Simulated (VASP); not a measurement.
VASP input:

**POSCAR**
```
WS2
1
    3.1842200000     0.0000000000     0.0000000000
   -1.5921100000     2.7576150000     0.0000000000
    0.0000000000     0.0000000000    12.9782800000
W S
2 4
Direct
  0.3490800000   0.6790000000   0.2508250000
  0.6520670000   0.3167040000   0.7461640000
  0.3300360000   0.6607440000   0.6334020000
  0.6577500000   0.3461870000   0.3686740000
  0.6708870000   0.3214660000   0.1288670000
  0.3401790000   0.6758980000   0.8720680000
```

### INCAR
```
SYSTEM=WS2
PREC=Accurate; ENCUT=300; LREAL=.FALSE.
LASPH=.TRUE.
EDIFF=1E-6; NELM=100; ALGO=Normal
LMAXMIX=6
ISMEAR=0; SIGMA=0.01
GGA=PE
ISIF=2
LWAVE=.FALSE.; LCHARG=.FALSE.
```

### KPOINTS
```
kpoints
0
G
  8 8 2
0.5 0.5 0.5
```

POTCAR, in this order: W_sv S (PBE.64 set). Program: vasp_std.

Task: Write an equivalent input for the unnamed code.

Result: One equivalent input (not run):
Unnamed-code input:
```yaml
crystal:
  lattice:
    - [3.1842200, 0.0000000, 0.0000000]
    - [-1.5921100, 2.7576150, 0.0000000]
    - [0.0000000, 0.0000000, 12.9782800]
  atoms:
    - { symbol: W, position: [0.3490800, 0.6790000, 0.2508250] }
    - { symbol: W, position: [0.6520670, 0.3167040, 0.7461640] }
    - { symbol: S, position: [0.3300360, 0.6607440, 0.6334020] }
    - { symbol: S, position: [0.6577500, 0.3461870, 0.3686740] }
    - { symbol: S, position: [0.6708870, 0.3214660, 0.1288670] }
    - { symbol: S, position: [0.3401790, 0.6758980, 0.8720680] }
kpoints:
  mp_grid: { grid: [8, 8, 2], shift: [0.5, 0.5, 0.5] }
hamiltonian:
  xc: pbe
  pseudopotentials: { kind: paw }
scf:
  occupations: { method: gaussian, width: 0.01 }
  max_iter: 100
output: { forces: true, stress: true, eigenvalues: true }
```
What does not carry over: each code has its own PAW files, so the cut-off isn't converted (ENCUT is set for VASP's; basis.ecutwfc is left out, and the unnamed code then takes the one that its files recommend); the unnamed code stops its SCF on the density residual and VASP on the energy change (EDIFF).

The structure comes from a computed database's WS2 entry; how it stands against other phases isn't given here. The cell was not relaxed at this level, atoms are displaced from their ideal sites.
